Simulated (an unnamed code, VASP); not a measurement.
# GeCl2 in two plane-wave programs, part 2 of 2

Wanted: the spread between two codes on one cell, functional and k mesh. The cell is generated by rule, not measured, and may not be a known phase. The cell is taken from a series of runs on this material, whose earlier steps may have relaxed, scaled, displaced or heated it; both programs get it as it stands.

VASP 6.6.1 and the unnamed code.

So far. Step 2 (VASP: single point, r2SCAN, pair 1): The run ends at a pressure of 0.13 GPa, with forces up to 0.16 eV/Å. Step 3 (unnamed code: single point, r2SCAN, pair 1): The run ends at a pressure of 0.22 GPa, with forces up to 0.16 eV/Å.

The structure was built from a prototype and need not be the compound's stable phase.

## (5) the unnamed code: single point, r2SCAN, pair 2

Level of this step: the unnamed code beside VASP: Kohn-Sham DFT, plane waves, r2SCAN (unnamed code).

A single point takes one fixed geometry, so differences don't come from the geometry; what else differs is listed under the comparison.

The cell is taken from a series of runs on this material, whose earlier steps may have relaxed, scaled, displaced or heated it; both programs get it as it stands.

input.yaml reads:

```yaml
crystal:
  lattice:
    - [6.3207850091, 0.0, 0.0]
    - [0.0, 6.3207850091, 0.0]
    - [0.0, 0.0, 7.8904741693]
  atoms:
    - { symbol: Ge, position: [-0.0121733063, 0.0121733063, 0.0] }
    - { symbol: Ge, position: [0.0121733063, -0.0121733063, 0.5] }
    - { symbol: Ge, position: [0.5121733063, 0.5121733063, 0.25] }
    - { symbol: Ge, position: [0.4878266937, 0.4878266937, 0.75] }
    - { symbol: Cl, position: [0.2941622188, 0.3031256014, -0.017000969] }
    - { symbol: Cl, position: [0.3031256014, 0.2941622188, 0.517000969] }
    - { symbol: Cl, position: [0.6968743986, 0.7058377812, 0.017000969] }
    - { symbol: Cl, position: [0.7058377812, 0.6968743986, 0.482999031] }
    - { symbol: Cl, position: [0.8031256014, 0.2058377812, 0.232999031] }
    - { symbol: Cl, position: [0.7941622188, 0.1968743986, 0.767000969] }
    - { symbol: Cl, position: [0.2058377812, 0.8031256014, 0.267000969] }
    - { symbol: Cl, position: [0.1968743986, 0.7941622188, 0.732999031] }
kpoints:
  mp_grid: { grid: [4, 4, 4] }
hamiltonian:
  xc: r2scan
scf:
  occupations: { method: gaussian, width: 0.02 }
output:
  forces: true
  stress: true
  eigenvalues: true
```

Started as:

```bash
$ dft run input.yaml --threads 8 --pin off --max-ram 14336MiB --backend cpu --events-out ev --progress --plain --runs-dir out
```

Numbers of over 12 decimals in the logs are rounded to 6 here.

Output:

```text
[...]
Crystal: 12 atoms, lattice volume = 315.243 Å³
Basis set: ecut = 500 eV, 8073 PW (Γ), exchange–correlation on 192×192×240 points (64 copies of the dense FFT grid, shifted against one another)
Bands: 68, of which v1, the nominal top of the filled ones, is band 56 counted from 1 (55 counted from 0)
Symmetry: 8 space group operations
[...]
k-points: 18 of 64
[...]
k-point 0: bands = [... 52 lower, 1.5787, 2.2806, 2.2806, 3.2381, 5.8269, 5.8269, 6.2827, 7.3513, ... 5 higher]
  k-point 1: bands = [... 52 lower, 1.5227, 1.8400, 2.8712, 3.3455, 6.1405, 6.1952, 6.2894, 7.2449, ... 5 higher]
  k-point 2: bands = [... 52 lower, 1.5501, 1.5501, 3.3078, 3.3078, 6.4301, 6.4301, 6.8573, 6.8573, ... 5 higher]
  k-point 17: bands = [... 52 lower, 2.1850, 2.1850, 2.1850, 2.1850, 7.1281, 7.1281, 7.1281, 7.1281, ... 5 higher]
[key lines of the parts left out:]
SCF converged after 7 iterations
Free energy (F): -25889.579212 eV
Fermi energy:    4.450717 eV
P = ⅓ Tr σ = 0.7052 GPa (7.052 kbar)
```

The job ended after 14 s (8 threads of Arm Neoverse N1, shared host; peak memory 1.7 GiB).

The run ends at a pressure of 0.71 GPa, with forces up to 0.20 eV/Å.

## (6) VASP: single point, r2SCAN, pair 2

The same cell, functional, mesh and smearing now go to VASP, with its own data sets.

INCAR reads:

```
SYSTEM = GeCl2
PREC = Accurate
ENCUT = 550
EDIFF = 1E-06
NELM = 120
ISMEAR = 0
SIGMA = 0.02
LREAL = .FALSE.
ALGO = Normal
METAGGA = R2SCAN
LASPH = .TRUE.
NBANDS = 69
LORBIT = 11
LWAVE = .FALSE.
LCHARG = .FALSE.
ISIF = 2
GGA_COMPAT = .FALSE.
EFERMI = MIDGAP
LMIXTAU = .TRUE.
KPAR = 2
```

POSCAR reads:

```
GeCl2
1.0
    6.3207850091      0.0000000000      0.0000000000
    0.0000000000      6.3207850091      0.0000000000
    0.0000000000      0.0000000000      7.8904741693
Ge Cl
4 8
Direct
    0.9878266937      0.0121733063      0.0000000000
    0.0121733063      0.9878266937      0.5000000000
    0.5121733063      0.5121733063      0.2500000000
    0.4878266937      0.4878266937      0.7500000000
    0.2941622188      0.3031256014      0.9829990310
    0.3031256014      0.2941622188      0.5170009690
    0.6968743986      0.7058377812      0.0170009690
    0.7058377812      0.6968743986      0.4829990310
    0.8031256014      0.2058377812      0.2329990310
    0.7941622188      0.1968743986      0.7670009690
    0.2058377812      0.8031256014      0.2670009690
    0.1968743986      0.7941622188      0.7329990310
```

KPOINTS reads:

```
Automatic mesh
0
Gamma
4 4 4
0 0 0
```

PAW data sets: Ge_d and Cl (PBE family, release 64).

Started as:

```bash
$ mpirun -np 2 vasp_std
```

Output:

```text
[banner, memory and clock lines left out]
running    2 mpi-ranks, on    1 nodes
[...]
[... a notice as in an earlier step ...]

 LDA part: xc-table for (None), standard interpolation
 POSCAR, INCAR and KPOINTS ok, starting setup
[...]
entering main loop
       N       E                     dE             d eps       ncg     rms          rms(c)
DAV:   1     0.150658907414E+04    0.15066E+04   -0.49680E+04  3397   0.301E+03
DAV:   2     0.228655707453E+03   -0.12779E+04   -0.12102E+04  2564   0.969E+02
DAV:   3    -0.102218914071E+03   -0.33087E+03   -0.31721E+03  2881   0.248E+02
DAV:   4    -0.134389342251E+03   -0.32170E+02   -0.31511E+02  3000   0.899E+01
[...]
DAV:  20    -0.113509920753E+03   -0.37625E-04   -0.65893E-06  2281   0.191E-02    0.753E-03
DAV:  21    -0.113509929575E+03   -0.88222E-05   -0.47339E-06  2256   0.144E-02    0.141E-03
DAV:  22    -0.113509930017E+03   -0.44202E-06   -0.58675E-07  1587   0.548E-03
   1 F= -.11350993E+03 E0= -.11350993E+03  d E =0.000000E+00
```

OUTCAR, selected parts (step 6):

```text
  Total        0.9113182      0.9113182      1.6777173      0.0000000     -0.0000000      0.0000000
  in kB        4.6316475      4.6316475      8.5267635      0.0000000     -0.0000000      0.0000000
  external PRESSURE =       5.9300195 kB  Pullay stress =       0.0000000 kB

 POSITION                                       TOTAL-FORCE (eV/Angst)
 -----------------------------------------------------------------------------------
      6.24384      0.07694      0.00000        -0.153840      0.153840      0.000000
      0.07694      6.24384      3.94524         0.153840     -0.153840      0.000000
      3.23734      3.23734      1.97262         0.153840      0.153840      0.000000
      3.08345      3.08345      5.91786        -0.153840     -0.153840      0.000000
      1.85934      1.91599      7.75633        -0.047455      0.030104     -0.112053
      1.91599      1.85934      4.07938         0.030104     -0.047455      0.112053
      4.40479      4.46145      0.13415        -0.030104      0.047455      0.112053
      4.46145      4.40479      3.81109         0.047455     -0.030104     -0.112053
      5.07638      1.30106      1.83847         0.030104      0.047455     -0.112053
      5.01973      1.24440      6.05200        -0.047455     -0.030104      0.112053
      1.30106      5.07638      2.10676         0.047455      0.030104      0.112053
      1.24440      5.01973      5.78371        -0.030104     -0.047455     -0.112053
 -----------------------------------------------------------------------------------
    total drift:                                0.000000     -0.000000     -0.000000

  FREE ENERGIE OF THE ION-ELECTRON SYSTEM (eV)
  ---------------------------------------------------
  free  energy   TOTEN  =      -113.5099300171 eV

  energy  without entropy=     -113.5099300171  energy(sigma->0) =     -113.50993002

[... 2 parts as in an earlier step ...]

[... 1 further part left out ...]
[key lines of the parts left out:]
E-fermi :   2.6469
```

The run ends at a pressure of 0.59 GPa, with forces up to 0.22 eV/Å.

## (7) Side by side

Compared:

```tsv
quantity	unnamed code	VASP	difference
pressure (GPa)	0.71	0.59	+0.11
gap on the k mesh (eV)	2.211	2.218	-0.007
```

Forces on 7 of the 12 atoms, those with the largest forces and the largest differences (eV/Å; atoms numbered as in POSCAR):

```tsv
atom	unnamed code x, y, z	VASP x, y, z
Ge1	-0.143, 0.143, 0.000	-0.154, 0.154, 0.000
Ge2	0.143, -0.143, 0.000	0.154, -0.154, 0.000
Ge3	0.143, 0.143, 0.000	0.154, 0.154, 0.000
Ge4	-0.143, -0.143, 0.000	-0.154, -0.154, 0.000
Cl5	-0.048, 0.030, -0.110	-0.047, 0.030, -0.112
Cl6	0.030, -0.048, 0.110	0.030, -0.047, 0.112
Cl7	-0.030, 0.048, 0.110	-0.030, 0.047, 0.112
```

The forces differ by 5.1 meV/Å r.m.s., which is 5.4 % of the r.m.s. force of 0.094 eV/Å (both taken over all components). A gap on the mesh is an upper bound, since the band edges may lie between its points.

## (8) VASP: single point, r2SCAN, pair 3

A single point takes one fixed geometry, so differences don't come from the geometry; what else differs is listed under the comparison.

INCAR is that of step 6.

POSCAR reads:

```
GeCl2
1.0
    6.3207850091      0.0000000000      0.0000000000
    0.0000000000      6.3207850091      0.0000000000
    0.0000000000      0.0000000000      7.8904741693
Ge Cl
4 8
Direct
    0.9808705187      0.0191294813      0.0000000000
    0.0191294813      0.9808705187      0.5000000000
    0.5191294813      0.5191294813      0.2500000000
    0.4808705187      0.4808705187      0.7500000000
    0.2916012524      0.3056865678      0.9732841915
    0.3056865678      0.2916012524      0.5267158085
    0.6943134322      0.7083987476      0.0267158085
    0.7083987476      0.6943134322      0.4732841915
    0.8056865678      0.2083987476      0.2232841915
    0.7916012524      0.1943134322      0.7767158085
    0.2083987476      0.8056865678      0.2767158085
    0.1943134322      0.7916012524      0.7232841915
```

KPOINTS is that of step 6.

Started as:

```bash
$ mpirun -np 2 vasp_std
```

Output:

```text
[... set-up lines as in an earlier step ...]
 entering main loop
       N       E                     dE             d eps       ncg     rms          rms(c)
DAV:   1     0.150730583617E+04    0.15073E+04   -0.49654E+04  3399   0.305E+03
DAV:   2     0.233895301991E+03   -0.12734E+04   -0.12071E+04  2516   0.963E+02
DAV:   3    -0.102109430767E+03   -0.33600E+03   -0.32099E+03  2958   0.249E+02
DAV:   4    -0.134250527736E+03   -0.32141E+02   -0.31617E+02  2992   0.902E+01
[...]
DAV:  20    -0.113606264181E+03   -0.16304E-05   -0.13371E-06  1849   0.763E-03    0.966E-03
DAV:  21    -0.113606300573E+03   -0.36392E-04   -0.18151E-05  2231   0.271E-02    0.165E-03
DAV:  22    -0.113606300450E+03    0.12310E-06   -0.78632E-07  1843   0.598E-03
   1 F= -.11360630E+03 E0= -.11360630E+03  d E =0.000000E+00
```

Parts of OUTCAR (step 8):

```text
  Total        2.7198297      2.7198297      4.9018859     -0.0000000     -0.0000000      0.0000000
  in kB       13.8231541     13.8231541     24.9131501     -0.0000000     -0.0000000      0.0000000
  external PRESSURE =      17.5198194 kB  Pullay stress =       0.0000000 kB

 POSITION                                       TOTAL-FORCE (eV/Angst)
 -----------------------------------------------------------------------------------
      6.19987      0.12091      0.00000        -0.039519      0.039519      0.000000
      0.12091      6.19987      3.94524         0.039519     -0.039519      0.000000
      3.28131      3.28131      1.97262         0.039519      0.039519      0.000000
      3.03948      3.03948      5.91786        -0.039519     -0.039519     -0.000000
      1.84315      1.93218      7.67967        -0.114895      0.005511      0.001148
      1.93218      1.84315      4.15604         0.005511     -0.114895     -0.001148
      4.38861      4.47764      0.21080        -0.005511      0.114895     -0.001148
      4.47764      4.38861      3.73444         0.114895     -0.005511      0.001148
      5.09257      1.31724      1.76182         0.005511      0.114895      0.001148
      5.00354      1.22821      6.12866        -0.114895     -0.005511     -0.001148
      1.31724      5.09257      2.18342         0.114895      0.005511     -0.001148
      1.22821      5.00354      5.70706        -0.005511     -0.114895      0.001148
 -----------------------------------------------------------------------------------
    total drift:                                0.000000     -0.000000     -0.000000

  FREE ENERGIE OF THE ION-ELECTRON SYSTEM (eV)
  ---------------------------------------------------
  free  energy   TOTEN  =      -113.6063004501 eV

  energy  without entropy=     -113.6063004501  energy(sigma->0) =     -113.60630045

[... 2 parts as in an earlier step ...]

[... 1 further part left out ...]
[key lines of the parts left out:]
E-fermi :   2.7383
```

The run ends at a pressure of 1.75 GPa, with forces up to 0.12 eV/Å.

## (9) the unnamed code: single point, r2SCAN, pair 3

The same cell, functional, mesh and smearing now go to the unnamed code, which takes its cutoff from its data sets.

The cell is taken from a series of runs on this material, whose earlier steps may have relaxed, scaled, displaced or heated it; both programs get it as it stands.

input.yaml reads:

```yaml
crystal:
  lattice:
    - [6.3207850091, 0.0, 0.0]
    - [0.0, 6.3207850091, 0.0]
    - [0.0, 0.0, 7.8904741693]
  atoms:
    - { symbol: Ge, position: [-0.0191294813, 0.0191294813, 0.0] }
    - { symbol: Ge, position: [0.0191294813, -0.0191294813, 0.5] }
    - { symbol: Ge, position: [0.5191294813, 0.5191294813, 0.25] }
    - { symbol: Ge, position: [0.4808705187, 0.4808705187, 0.75] }
    - { symbol: Cl, position: [0.2916012524, 0.3056865678, -0.0267158085] }
    - { symbol: Cl, position: [0.3056865678, 0.2916012524, 0.5267158085] }
    - { symbol: Cl, position: [0.6943134322, 0.7083987476, 0.0267158085] }
    - { symbol: Cl, position: [0.7083987476, 0.6943134322, 0.4732841915] }
    - { symbol: Cl, position: [0.8056865678, 0.2083987476, 0.2232841915] }
    - { symbol: Cl, position: [0.7916012524, 0.1943134322, 0.7767158085] }
    - { symbol: Cl, position: [0.2083987476, 0.8056865678, 0.2767158085] }
    - { symbol: Cl, position: [0.1943134322, 0.7916012524, 0.7232841915] }
kpoints:
  mp_grid: { grid: [4, 4, 4] }
hamiltonian:
  xc: r2scan
scf:
  occupations: { method: gaussian, width: 0.02 }
output:
  forces: true
  stress: true
  eigenvalues: true
```

Started as:

```bash
$ dft run input.yaml --threads 8 --pin off --max-ram 14336MiB --backend cpu --events-out ev --progress --plain --runs-dir out
```

Output:

```text
[...]
Crystal: 12 atoms, lattice volume = 315.243 Å³
Basis set: ecut = 500 eV, 8073 PW (Γ), exchange–correlation on 192×192×240 points (64 copies of the dense FFT grid, shifted against one another)
Bands: 68, of which v1, the nominal top of the filled ones, is band 56 counted from 1 (55 counted from 0)
Symmetry: 8 space group operations
[...]
k-points: 18 of 64
[...]
k-point 0: bands = [... 52 lower, 1.5102, 2.1866, 2.1866, 3.3607, 6.0117, 6.0117, 6.2504, 7.1643, ... 5 higher]
  k-point 1: bands = [... 52 lower, 1.4612, 1.7554, 2.8331, 3.4342, 6.2331, 6.2553, 6.3551, 7.1179, ... 5 higher]
  k-point 2: bands = [... 52 lower, 1.5190, 1.5190, 3.3306, 3.3306, 6.3735, 6.3735, 6.8953, 6.8953, ... 5 higher]
  k-point 17: bands = [... 52 lower, 2.1981, 2.1981, 2.1981, 2.1981, 7.0956, 7.0956, 7.0956, 7.0956, ... 5 higher]
[key lines of the parts left out:]
SCF converged after 7 iterations
Free energy (F): -25889.672152 eV
Fermi energy:    4.539789 eV
P = ⅓ Tr σ = 1.8501 GPa (18.501 kbar)
```

Run time: 14 s. Hardware: 8 threads of Arm Neoverse N1, shared host; peak memory 1.7 GiB.

The run ends at a pressure of 1.85 GPa, with forces up to 0.12 eV/Å.

## (10) Comparison

Compared:

```tsv
quantity	unnamed code	VASP	difference
pressure (GPa)	1.85	1.75	+0.10
gap on the k mesh (eV)	2.211	2.217	-0.005
```

Forces on 7 of the 12 atoms, those with the largest forces and the largest differences (eV/Å; atoms numbered as in POSCAR):

```tsv
atom	unnamed code x, y, z	VASP x, y, z
Cl5	-0.116, 0.006, 0.004	-0.115, 0.006, 0.001
Cl6	0.006, -0.116, -0.004	0.006, -0.115, -0.001
Cl8	0.116, -0.006, 0.004	0.115, -0.006, 0.001
Cl9	0.006, 0.116, 0.004	0.006, 0.115, 0.001
Cl10	-0.116, -0.006, -0.004	-0.115, -0.006, -0.001
Cl11	0.116, 0.006, -0.004	0.115, 0.006, -0.001
Cl12	-0.006, -0.116, 0.004	-0.006, -0.115, 0.001
```

The forces differ by 1.6 meV/Å r.m.s., which is 2.8 % of the r.m.s. force of 0.057 eV/Å (both taken over all components). A gap on the mesh is an upper bound, since the band edges may lie between its points.

## (11) Summary of results

- r.m.s. force difference (single point, r2SCAN, pair 1): 1.3 meV/Å
- r.m.s. force difference (single point, r2SCAN, pair 2): 5.1 meV/Å
- r.m.s. force difference (single point, r2SCAN, pair 3): 1.6 meV/Å

**Reading.** The r.m.s. force difference is 5.1 meV/Å (single point, r2SCAN, pair 2), within the 12 meV/Å picked in this series as the mark of a large difference. Such differences can come from data sets, numerical settings and the points named under the comparisons, not from the functional's error against experiment.

[Lines on the potential files, build, host, timing and source positions are cut from VASP's logs without a mark.]

[Logs are printed without paths, hosts, clocks, repeated set-up lines and the standing remarks that a program may print on its own settings, such as how far it seeks lower states.]

[Hosts, paths, dates, database ids (printed as entryN), source tags and the programs' standing remarks are cut or masked in the printed files.]

[VASP runs that did not converge can be left out without a line of their own.]
